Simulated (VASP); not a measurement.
# Sr4Zr3TiO12 (Im-3m) in VASP: a series of runs

The runs below take Sr4Zr3TiO12 through single point, relaxation of cell and atoms, with PBEsol.

Everything below comes from runs of VASP 6.6.1. Logs are shortened: lines on timing, memory, paths and dates and some standing lists are left out, and cuts for length are marked.

### Step 1. The cell of the first run

Symmetry: Im-3m, No. 229, cubic system. Conventional cell: a = 8.144 Å, b = 8.144 Å, c = 8.144 Å, α = 90.00°, β = 90.00°, γ = 90.00°. Within 3.8 Å of Sr (site symmetry -3m) lie 12 O at 2.88 Å and 6 Zr at 3.53 Å and 2 Ti at 3.53 Å. Zr (site symmetry 4/mmm) has 6 O at 2.04 to 2.10 Å within 2.7 Å. Within 2.6 Å of Ti (site symmetry m-3m) lie 6 O at 1.97 Å. Within 2.6 Å of O (site symmetry 4mm) lie 1 Ti at 1.97 Å and 1 Zr at 2.10 Å. O (site symmetry -4m2) has 2 Zr at 2.04 Å within 2.7 Å.

### Step 2. Single point, PBEsol

The input, INCAR:

```
SYSTEM = Sr4Zr3TiO12
PREC     = Accurate       ! precision mode
ENCUT    = 520            ! plane-wave cutoff, eV
EDIFF    = 1E-6           ! SCF threshold, eV
ISMEAR   = 0              ! smearing method
SIGMA    = 0.02           ! smearing width, eV
LREAL    = Auto         
LASPH    = .True.         ! aspherical terms in the spheres
NELM     = 100            ! most SCF steps
ALGO     = Normal         ! electronic algorithm
ISIF     = 2              ! what is computed and relaxed
LWAVE    = .False.        ! write WAVECAR
LCHARG   = .False.        ! write CHGCAR
GGA      = PS             ! functional
NBANDS   = 96             ! bands
```

The input, KPOINTS:

```
regular mesh
0
Gamma
  4 4 4
  0 0 0
```

The input, POSCAR:

```
Sr4Zr3TiO12
1.0
   -4.0720720084      4.0720720084      4.0720720084
    4.0720720084     -4.0720720084      4.0720720084
    4.0720720084      4.0720720084     -4.0720720084
Sr Zr Ti O
4 3 1 12
Direct
    0.5000000000      0.5000000000      0.5000000000
    0.0000000000      0.0000000000      0.5000000000
    0.0000000000      0.5000000000      0.0000000000
    0.5000000000      0.0000000000      0.0000000000
    0.0000000000      0.0000000000      0.0000000000
    0.5000000000      0.5000000000      0.0000000000
    0.5000000000      0.0000000000      0.5000000000
    0.0000000000      0.5000000000      0.5000000000
    0.0000000000      0.2577743703      0.2577743703
    0.5000000000      0.7500000000      0.2500000000
    0.5000000000      0.2500000000      0.7500000000
    0.0000000000      0.7422256297      0.7422256297
    0.2500000000      0.0000000000      0.2500000000
    0.7577743703      0.5000000000      0.2577743703
    0.7500000000      0.0000000000      0.7500000000
    0.2422256297      0.5000000000      0.7422256297
    0.2500000000      0.2500000000      0.0000000000
    0.7500000000      0.7500000000      0.0000000000
    0.7577743703      0.2577743703      0.5000000000
    0.2422256297      0.7422256297      0.5000000000
```

Potentials or basis: VASP PAW PBE potentials, release 64 (Sr_sv, Zr_sv, Ti_sv, O).

The run is started by

```sh
cat potpaw_PBE.64/Sr_sv/POTCAR potpaw_PBE.64/Zr_sv/POTCAR potpaw_PBE.64/Ti_sv/POTCAR potpaw_PBE.64/O/POTCAR > POTCAR
mpirun -np 1 vasp_std > vasp.out
```

OUTCAR:

```text
SYSTEM = Sr4Zr3TiO12
   PREC = Accurate
   ENCUT = 520
   EDIFF = 1E-6
   ISMEAR = 0
   LREAL = Auto
   LASPH = .True.
   NELM = 100
   ISIF = 2
   GGA = PS

 ion  position               nearest neighbor table
   1  0.500  0.500  0.500-  10 2.88  11 2.88  18 2.88  17 2.88  15 2.88  13 2.88  14 2.88  19 2.88
                            20 2.88  12 2.88  16 2.88   9 2.88   5 3.53   6 3.53   6 3.53   7 3.53
   2  0.000  0.000  0.500-  13 2.88  15 2.88  17 2.88  18 2.88  11 2.88  10 2.88   9 2.88  19 2.88
                            20 2.88  12 2.88  14 2.88  16 2.88   5 3.53   5 3.53   6 3.53   8 3.53
   3  0.000  0.500  0.000-  17 2.88  18 2.88  10 2.88  13 2.88  15 2.88  11 2.88  12 2.88   9 2.88
                            20 2.88  19 2.88  14 2.88  16 2.88   5 3.53   8 3.53   6 3.53   5 3.53
   4  0.500  0.000  0.000-  10 2.88  11 2.88  13 2.88  15 2.88  17 2.88  18 2.88  14 2.88   9 2.88
                            19 2.88  20 2.88  16 2.88  12 2.88   5 3.53   7 3.53   6 3.53   6 3.53
   5  0.000  0.000  0.000-  13 2.04  15 2.04  17 2.04  18 2.04   9 2.10  12 2.10   3 3.53   4 3.53
                             1 3.53   2 3.53   2 3.53   3 3.53   4 3.53   1 3.53
   6  0.500  0.500  0.000-  10 2.04  11 2.04  17 2.04  18 2.04  14 2.10  16 2.10   3 3.53   4 3.53
                             1 3.53   2 3.53   1 3.53   4 3.53   3 3.53   2 3.53
   7  0.500  0.000  0.500-  10 2.04  11 2.04  13 2.04  15 2.04  19 2.10  20 2.10   3 3.53   4 3.53
                             1 3.53   2 3.53   4 3.53   1 3.53   2 3.53   3 3.53
   8  0.000  0.500  0.500-   9 1.97  12 1.97  14 1.97  16 1.97  19 1.97  20 1.97   3 3.53   4 3.53
                             1 3.53   2 3.53   3 3.53   2 3.53   1 3.53   4 3.53
   9  0.000  0.258  0.258-   8 1.97   5 2.10   3 2.88   1 2.88   2 2.88   4 2.88
  10  0.500  0.750  0.250-   6 2.04   7 2.04   1 2.88   4 2.88   2 2.88   3 2.88
  11  0.500  0.250  0.750-   6 2.04   7 2.04   1 2.88   4 2.88   3 2.88   2 2.88
  12  0.000  0.742  0.742-   8 1.97   5 2.10   4 2.88   2 2.88   3 2.88   1 2.88
  13  0.250  0.000  0.250-   5 2.04   7 2.04   2 2.88   4 2.88   1 2.88   3 2.88
  14  0.758  0.500  0.258-   8 1.97   6 2.10   3 2.88   1 2.88   2 2.88   4 2.88
  15  0.750  0.000  0.750-   5 2.04   7 2.04   2 2.88   4 2.88   3 2.88   1 2.88
  16  0.242  0.500  0.742-   8 1.97   6 2.10   4 2.88   1 2.88   3 2.88   2 2.88
  17  0.250  0.250  0.000-   5 2.04   6 2.04   4 2.88   1 2.88   3 2.88   2 2.88
  18  0.750  0.750  0.000-   5 2.04   6 2.04   4 2.88   2 2.88   3 2.88   1 2.88
  19  0.758  0.258  0.500-   8 1.97   7 2.10   3 2.88   1 2.88   2 2.88   4 2.88
  20  0.242  0.742  0.500-   8 1.97   7 2.10   4 2.88   1 2.88   2 2.88   3 2.88

  LATTYP: Found a body centered cubic cell.
 ALAT       =     8.1441440168

  Lattice vectors:

 A1 = (  -4.0720720084,   4.0720720084,   4.0720720084)
 A2 = (   4.0720720084,  -4.0720720084,   4.0720720084)
 A3 = (   4.0720720084,   4.0720720084,  -4.0720720084)

Analysis of symmetry for initial positions (statically):
=====================================================================
 Subroutine PRICEL returns:
 Original cell was already a primitive cell.

 Routine SETGRP: Setting up the symmetry group for a
 body centered cubic supercell.

[... 158 lines left out ...]
     AMIX     =   0.40;   BMIX     =  1.00
     AMIX_MAG =   1.60;   BMIX_MAG =  1.00
  volume/ion in A,a.u.               =      13.50        91.13
  Fermi-wavevector in a.u.,A,eV,Ry     =   1.374926  2.598234 25.720752  1.890422
  Thomas-Fermi vector in A             =   2.500308
   LORBIT       =      0    0 simple, 1 ext, 2 COOP (PROOUT), +10 PAW based schemes
   GGA     = PS    functional components
   LHFCALC =     F    Hartree Fock is set to
   AEXX    =    0.0000 exact exchange contribution
   IVDW    =     0    specifies the selected vdW correction
   LEPSILON=     F    determine dielectric tensor
   LRPA    =     F    only Hartree local field effects (RPA)
 non-spin polarized calculation
 Gauss-broadening in eV      SIGMA  =   0.02
  energy-cutoff  :      520.00
  volume of cell :      270.09
 maximum number of plane-waves:      7376
 NGX is ok and might be reduce to    54
   NGX = 27   NGY = 27   NGZ = 27

 number of electron     159.9999994 magnetization

 Free energy of the ion-electron system (eV)
  ---------------------------------------------------
  ext. energy  EPLUGINS =         0.00000000
  ---------------------------------------------------
  free energy    TOTEN  =      -171.18729586 eV

  energy without entropy =     -171.18729586  energy(sigma->0) =     -171.18729586

 E-fermi :   4.0211     XC(G=0): -11.0569

 val. band max:        3.8391464723   @ k =   0.5000   0.5000   0.5000
 cond. band min:       6.5537242479   @ k =   0.0000   0.0000   0.0000
 fundamental gap:      2.7145777756
 Fermi energy:         4.0211071511

 k-point     1 :       0.0000    0.0000    0.0000
  band No.  band energies     occupation
      1     -52.1560      2.00000
      2     -42.9220      2.00000
      3     -42.9136      2.00000
      4     -42.9136      2.00000
      5     -29.3296      2.00000
      6     -29.3068      2.00000
[... 749 lines left out ...]
     91       9.6584      0.00000
     92      10.0089      0.00000
 [bands above 92 left out]

------------------------ aborting loop because EDIFF is reached ----------------------------------------

  FORCE on cell =-STRESS in cart. coord.  units (eV):
  Direction    XX          YY          ZZ          XY          YZ          ZX
  --------------------------------------------------------------------------------------
  -------------------------------------------------------------------------------------
  Total        0.8504981      0.8504981      0.8504981      0.0000000     -0.0000000     -0.0000000
  in kB        5.0451907      5.0451907      5.0451907      0.0000000     -0.0000000     -0.0000000
  external PRESSURE =       5.0451907 kB  Pullay stress =       0.0000000 kB

 VOLUME and BASIS-vectors are now :
 -----------------------------------------------------------------------------
  energy-cutoff  :      520.00
  volume of cell :      270.09
      direct lattice vectors                 reciprocal lattice vectors
    -4.072072008  4.072072008  4.072072008     0.000000000  0.122787613  0.122787613
     4.072072008 -4.072072008  4.072072008     0.122787613  0.000000000  0.122787613
     4.072072008  4.072072008 -4.072072008     0.122787613  0.122787613  0.000000000

 POSITION                                       TOTAL-FORCE (eV/Angst)
 -----------------------------------------------------------------------------------
      2.03604      2.03604      2.03604        -0.000000      0.000000     -0.000000
      2.03604      2.03604     -2.03604        -0.000000      0.000000     -0.000000
      2.03604     -2.03604      2.03604        -0.000000      0.000000     -0.000000
     -2.03604      2.03604      2.03604        -0.000000      0.000000     -0.000000
      0.00000      0.00000      0.00000        -0.000000      0.000000     -0.000000
      0.00000      0.00000      4.07207        -0.000000      0.000000     -0.000000
[... 12 lines left out ...]
      0.00000      4.07207      2.09935         0.000000      0.000000     -0.009694
      4.07207      0.00000      1.97272         0.000000      0.000000      0.009694
 -----------------------------------------------------------------------------------
    total drift:                               -0.000000     -0.000000      0.000000

  FREE ENERGIE OF THE ION-ELECTRON SYSTEM (eV)
  ---------------------------------------------------
  free  energy   TOTEN  =      -171.1872958564 eV

  energy  without entropy=     -171.1872958564  energy(sigma->0) =     -171.18729586
```

OSZICAR:

```text
N       E                     dE             d eps       ncg     rms          rms(c)
DAV:   1     0.161106461255E+04    0.16111E+04   -0.85616E+04  1536   0.171E+03
DAV:   2    -0.171829734505E+02   -0.16282E+04   -0.15558E+04  1800   0.463E+02
DAV:   3    -0.188898473915E+03   -0.17172E+03   -0.17044E+03  1936   0.151E+02
DAV:   4    -0.200245541774E+03   -0.11347E+02   -0.11324E+02  2392   0.343E+01
DAV:   5    -0.200845669696E+03   -0.60013E+00   -0.59984E+00  2296   0.670E+00    0.635E+01
DAV:   6    -0.171071399495E+03    0.29774E+02   -0.17510E+02  2088   0.497E+01    0.362E+01
DAV:   7    -0.171478750274E+03   -0.40735E+00   -0.22196E+01  2096   0.164E+01    0.213E+01
DAV:   8    -0.171433458881E+03    0.45291E-01   -0.48859E+00  2160   0.102E+01    0.501E+00
DAV:   9    -0.171180923060E+03    0.25254E+00   -0.11471E+00  2168   0.575E+00    0.123E+00
DAV:  10    -0.171187242958E+03   -0.63199E-02   -0.21507E-01  1952   0.148E+00    0.855E-01
DAV:  11    -0.171186942285E+03    0.30067E-03   -0.25794E-02  2144   0.732E-01    0.337E-01
DAV:  12    -0.171187284291E+03   -0.34201E-03   -0.44346E-03  2000   0.245E-01    0.112E-01
DAV:  13    -0.171187295788E+03   -0.11497E-04   -0.78600E-04  2136   0.126E-01    0.636E-02
DAV:  14    -0.171187295609E+03    0.17897E-06   -0.15410E-04  2168   0.474E-02    0.336E-02
DAV:  15    -0.171187295778E+03   -0.16855E-06   -0.10040E-04  2120   0.409E-02    0.140E-02
DAV:  16    -0.171187295992E+03   -0.21427E-06   -0.10133E-05  1800   0.120E-02    0.418E-03
DAV:  17    -0.171187295856E+03    0.13548E-06   -0.55086E-07  1040   0.280E-03
   1 F= -.17118730E+03 E0= -.17118730E+03  d E =-.595596E-39
```

Run time: 8.6 min. Hardware: 1 thread of Intel Xeon Platinum 8488C (Sapphire Rapids), shared host; peak memory 0.46 GiB.

Results:

```yaml
Free_energy: -171.1873 eV
Pressure: 0.5 GPa
Largest_force: 0.010 eV/Å
Band_gap_on_the_k_mesh: 2.71 eV, indirect (least direct gap 2.80 eV)
```

Forces on the atoms (eV/Å):
```
Sr   0.000  0.000  0.000
Sr   0.000  0.000  0.000
Sr   0.000  0.000  0.000
Sr   0.000  0.000  0.000
Zr   0.000  0.000  0.000
Zr   0.000  0.000  0.000
Zr   0.000  0.000  0.000
Ti   0.000  0.000  0.000
O   -0.010  0.000  0.000
O    0.000  0.000  0.000
O    0.000  0.000  0.000
O    0.010  0.000  0.000
O    0.000  0.000  0.000
O    0.000 -0.010  0.000
O    0.000  0.000  0.000
O    0.000  0.010  0.000
O    0.000  0.000  0.000
O    0.000  0.000  0.000
O    0.000  0.000 -0.010
O    0.000  0.000  0.010
```

Caveat: the PAW data sets were made with another functional, which shifts forces and pressure a little.

(Part 1 of 2 ends here.)
